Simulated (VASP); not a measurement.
Level of theory: PBE GGA, VASP's PBE PAW potentials (set 64) (plane waves; VASP).

VASP ran on this input.

INCAR:
```
! general
SYSTEM =Ge, (111) planes slid
PREC   =Normal
ENCUT  =400   ! plane-wave cut-off (eV)
LREAL  =Auto   ! projection in real space or not
LASPH  =T
SYMPREC=1E-4

! electronic loop
EDIFF  =1E-5   ! SCF stop (eV)
NELM   =100   ! most electronic steps
NELMIN =4
ALGO   =Normal   ! blocked Davidson
LMAXMIX=4

! smearing
ISMEAR =0   ! Gaussian
SIGMA  =0.05

! functional
GGA    =PE   ! PBE

! ions
IBRION =2   ! conjugate gradients
NSW    =0   ! most ionic steps
ISIF   =2   ! forces and stress, cell fixed
EDIFFG =-0.03   ! ionic stop

! output
LWAVE  =T
LCHARG =F
```

### POSCAR
```
Ge, (111) planes slid
1
    4.0008100000     0.0000000000     0.0000000000
   -2.0004050000     3.4648030000     0.0000000000
   -0.2500510000    -0.1443670000    19.5998870000
Ge
12
Direct
  0.0000080000   0.0000040000   0.0001000000
  0.0104250000   0.0052120000   0.1251000000
  0.6805640000   0.3402820000   0.1667670000
  0.6909810000   0.3454900000   0.2917670000
  0.3611190000   0.6805600000   0.3334330000
  0.3715360000   0.6857680000   0.4584330000
  0.0416750000   0.0208370000   0.5001000000
  0.0520920000   0.0260460000   0.6251000000
  0.7222310000   0.3611150000   0.6667670000
  0.7326470000   0.3663240000   0.7917670000
  0.4027860000   0.7013930000   0.8334330000
  0.4132030000   0.7066010000   0.9584330000
```

### KPOINTS
```
K-points
0
Gamma
  6 6 1
```

POTCAR, in this order: Ge (PBE.64 set). Program: vasp_std.

The resulting files:

File OUTCAR:
```
 ion  position               nearest neighbor table
   1  0.000  0.000  0.000-  12 2.18   2 2.45  12 2.60  12 2.60
   2  0.010  0.005  0.125-   1 2.45   3 2.45   3 2.45   3 2.45
   3  0.681  0.340  0.167-   4 2.45   2 2.45   2 2.45   2 2.45
   4  0.691  0.345  0.292-   5 2.45   5 2.45   3 2.45   5 2.45
   5  0.361  0.681  0.333-   4 2.45   4 2.45   6 2.45   4 2.45
   6  0.372  0.686  0.458-   5 2.45   7 2.45   7 2.45   7 2.45
   7  0.042  0.021  0.500-   8 2.45   6 2.45   6 2.45   6 2.45
   8  0.052  0.026  0.625-   7 2.45   9 2.45   9 2.45   9 2.45
   9  0.722  0.361  0.667-  10 2.45   8 2.45   8 2.45   8 2.45
  10  0.733  0.366  0.792-  11 2.45  11 2.45  11 2.45   9 2.45
  11  0.403  0.701  0.833-  10 2.45  10 2.45  10 2.45  12 2.45
  12  0.413  0.707  0.958-   1 2.18  11 2.45   1 2.60   1 2.60
  LATTYP: Found a base centered monoclinic cell.
 ALAT       =     6.9296061436
 B/A-ratio  =     0.5773502612
 C/A-ratio  =     2.8287341601
 COS(beta)  =    -0.0147298142
 Subroutine PRICEL returns:
 Original cell was already a primitive cell.
 Subroutine GETGRP returns: Found  4 space group operations
The static configuration has the point symmetry C_1h.
 The point group associated with its full space group is C_2h.
The dynamic configuration has the point symmetry C_1h.
 Subroutine INISYM returns: Found  4 space group operations
 Subroutine IBZKPT returns following result:
 Found     13 irreducible k-points:

 Following reciprocal coordinates:
            Coordinates               Weight
  0.000000  0.000000  0.000000      1.000000
  0.166667 -0.000000  0.000000      2.000000
  0.333333 -0.000000  0.000000      2.000000
  0.500000  0.000000  0.000000      1.000000
  0.000000  0.166667  0.000000      4.000000
  0.166667  0.166667  0.000000      4.000000
  0.333333  0.166667  0.000000      4.000000
  0.000000  0.333333 -0.000000      4.000000
  0.166667  0.333333  0.000000      4.000000
  0.333333  0.333333  0.000000      2.000000
 -0.166667  0.333333 -0.000000      2.000000
  0.000000  0.500000 -0.000000      2.000000
  0.166667  0.500000  0.000000      4.000000
   k-points           NKPTS =     13   k-points in BZ     NKDIM =     13   number of bands    NBANDS=     31
   number of dos      NEDOS =    301   number of ions     NIONS =     12
   total plane-waves  NPLWV =  38400
   dimension x,y,z NGX =    20 NGY =   20 NGZ =   96
   dimension x,y,z NGXF=    40 NGYF=   40 NGZF=  192
   ions per type =              12
   PREC   = normal    normal or accurate (medium, high low for compatibility)
   ISTART =      0    job   : 0-new  1-cont  2-samecut
   ICHARG =      2    charge: 1-file 2-atom 10-const
   ISPIN  =      1    spin polarized calculation?
   LNONCOLLINEAR =      F non collinear calculations
   LSORBIT =      F    spin-orbit coupling
   INIWAV =      1    electr: 0-lowe 1-rand  2-diag
   ENCUT  =  400.0 eV  29.40 Ry    5.42 a.u.   6.52  6.52 31.97*2*pi/ulx,y,z
   NELM   =    100;   NELMIN=  4; NELMDL= -5     # of ELM steps
   EDIFF  = 0.1E-04   stopping-criterion for ELM
   LREAL  =      T    real-space projection
   NLSPLINE    = F    spline interpolate recip. space projectors
   LMAXMIX     =    4 max onsite mixed and CHGCAR
   VOSKOWN=      0    Vosko Wilk Nusair interpolation
   EDIFFG = -.3E-01   stopping-criterion for IOM
   NSW    =      0    number of steps for IOM
   NBLOCK =      1;   KBLOCK =      1    inner block; outer block
   IBRION =     -1    ionic relax: 0-MD 1-quasi-New 2-CG
   NFREE  =      1    steps in history (QN), initial steepest desc. (CG)
   ISIF   =      2    stress and relaxation
   ISYM   =      2    0-nonsym 1-usesym 2-fastsym
   TEIN   =    0.0    initial temperature
   TEBEG  =    0.0;   TEEND  =   0.0 temperature during run
   SMASS  =  -3.00    Nose mass-parameter (am)
   PSTRESS=    0.0 pullay stress
   NELECT =      48.0000    total number of electrons
...
```

File OSZICAR:
```
       N       E                     dE             d eps       ncg     rms          rms(c)
DAV:   1     0.159324423625E+03    0.15932E+03   -0.15438E+04   806   0.103E+03
DAV:   2    -0.393860370565E+02   -0.19871E+03   -0.19098E+03  1022   0.162E+02
DAV:   3    -0.532773513954E+02   -0.13891E+02   -0.13641E+02  1012   0.445E+01
DAV:   4    -0.535499690188E+02   -0.27262E+00   -0.27004E+00  1013   0.642E+00
DAV:   5    -0.535560940407E+02   -0.61250E-02   -0.61213E-02  1015   0.798E-01    0.757E+00
DAV:   6    -0.531711601405E+02    0.38493E+00   -0.18998E-01   974   0.177E+00    0.465E+00
DAV:   7    -0.529976492212E+02    0.17351E+00   -0.42715E-01   939   0.268E+00    0.327E-01
DAV:   8    -0.530019941377E+02   -0.43449E-02   -0.12403E-02   954   0.444E-01    0.162E-01
DAV:   9    -0.530044896907E+02   -0.24956E-02   -0.33059E-03   954   0.243E-01    0.431E-02
DAV:  10    -0.530047145235E+02   -0.22483E-03   -0.17185E-04   997   0.617E-02    0.213E-02
DAV:  11    -0.530047918966E+02   -0.77373E-04   -0.13372E-04   953   0.541E-02    0.354E-03
DAV:  12    -0.530047934527E+02   -0.15561E-05   -0.24820E-06   620   0.802E-03
   1 F= -.53004793E+02 E0= -.53003913E+02  d E =-.176050E-02
```

OUTCAR:
```
------------------------ aborting loop because EDIFF is reached ----------------------------------------
  FORCE on cell =-STRESS in cart. coord.  units (eV):
  Direction    XX          YY          ZZ          XY          YZ          ZX
  --------------------------------------------------------------------------------------
  Total       10.9776019      7.8554510      7.9471437      2.7038616      1.7214666      2.9816675
  in kB       64.7348311     46.3235320     46.8642433     15.9446501     10.1514746     17.5828696
  external PRESSURE =      52.6408688 kB  Pullay stress =       0.0000000 kB
  volume of cell :      271.69
      direct lattice vectors                 reciprocal lattice vectors
     4.000810000  0.000000000  0.000000000     0.249949385  0.144308349  0.004251732
    -2.000405000  3.464803000  0.000000000     0.000000000  0.288616698  0.002125866
    -0.250051000 -0.144367000 19.599887000     0.000000000  0.000000000  0.051020702
 POSITION                                       TOTAL-FORCE (eV/Angst)
 -----------------------------------------------------------------------------------
     -0.00000     -0.00000      0.00196         3.609049      2.083686      0.907712
      0.00000     -0.00000      2.45195         0.052645      0.030395     -0.021752
      2.00041      1.15493      3.26861        -0.046736     -0.026983      0.010480
      2.00041      1.15493      5.71860         0.022265      0.012855      0.009512
     -0.00000      2.30987      6.53525        -0.017922     -0.010348     -0.009370
     -0.00000      2.30987      8.98523         0.006204      0.003582      0.013558
      0.00000     -0.00000      9.80190        -0.006204     -0.003582     -0.013558
      0.00000      0.00000     12.25189         0.017922      0.010348      0.009370
      2.00041      1.15493     13.06856        -0.022265     -0.012855     -0.009512
      2.00040      1.15494     15.51854         0.046736      0.026983     -0.010480
     -0.00000      2.30987     16.33519        -0.052645     -0.030395      0.021752
      0.00000      2.30987     18.78518        -3.609049     -2.083686     -0.907712
 -----------------------------------------------------------------------------------
    total drift:                               -0.000193      0.000556     -0.004037
  FREE ENERGIE OF THE ION-ELECTRON SYSTEM (eV)
  ---------------------------------------------------
  free  energy   TOTEN  =       -53.0047934527 eV

  energy  without entropy=      -53.0030329520  energy(sigma->0) =      -53.00391320
```
(Selected blocks of OUTCAR.)

The cell is a supercell, built from Ge (diamond).
